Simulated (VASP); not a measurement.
Calculation: optB86b-vdW, VASP's PBE PAW potentials (set 64) (plane waves; VASP).

The input files of a VASP run:

**INCAR**
```
SYSTEM = CdTe
PREC = Accurate
ENCUT = 520
EDIFF = 1E-7
NELM = 100
ALGO = Normal
LREAL = .FALSE.
LASPH = .TRUE.
ISMEAR = 0
SIGMA = 0.05
GGA = MK
PARAM1 = 0.1234
PARAM2 = 1.0
LUSE_VDW = .TRUE.
AGGAC = 0.0
LMAXMIX = 4
LWAVE = .FALSE.
LCHARG = .FALSE.
ISIF = 2
```

**KPOINTS**
```
kpoints
0
Gamma
 7 7 7
```

**POSCAR**
```
CdTe
1
    0.0000000000     3.3425578823     3.3425578823
    3.3425578823     0.0000000000     3.3425578823
    3.3425578823     3.3425578823     0.0000000000
Cd Te
1 1
Direct
  0.0000000000   0.0000000000   0.0000000000
  0.2500000000   0.2500000000   0.2500000000
```

POTCAR, in this order: Cd Te (PBE.64 set). Program: vasp_std.

Unless said otherwise, spin-orbit coupling is left out, though it shifts the bands of the heavy elements here.

Problem. Estimate the energy per atom (σ→0), pressure, band gap (on the k-mesh).

Solution. 
```
Property                         Result
------------------------  -------------
energy per atom (σ→0)     0.171 eV/atom
band gap (on the k-mesh)        0.39 eV
pressure                      -1.97 GPa
```

**OSZICAR**
```
...
DAV:   8     0.342386339919E+00   -0.67769E-03   -0.84342E-03   550   0.125E+00    0.459E-01
DAV:   9     0.342105895312E+00   -0.28044E-03   -0.96795E-04   580   0.340E-01    0.805E-02
DAV:  10     0.342059472715E+00   -0.46423E-04   -0.10813E-04   555   0.117E-01    0.462E-02
DAV:  11     0.342032091344E+00   -0.27381E-04   -0.46266E-05   530   0.507E-02    0.245E-02
DAV:  12     0.342033065261E+00    0.97392E-06   -0.30168E-06   637   0.144E-02    0.118E-02
DAV:  13     0.342033184059E+00    0.11880E-06   -0.26948E-07   550   0.342E-03    0.770E-03
DAV:  14     0.342033218431E+00    0.34372E-07   -0.22182E-07   524   0.316E-03
   1 F= 0.34203322E+00 E0= 0.34203322E+00  d E =-.716126E-10
```

The compound is CdTe in the zinc blende structure. This cell is one point of a volume scan, at 1.06 of the reference volume.
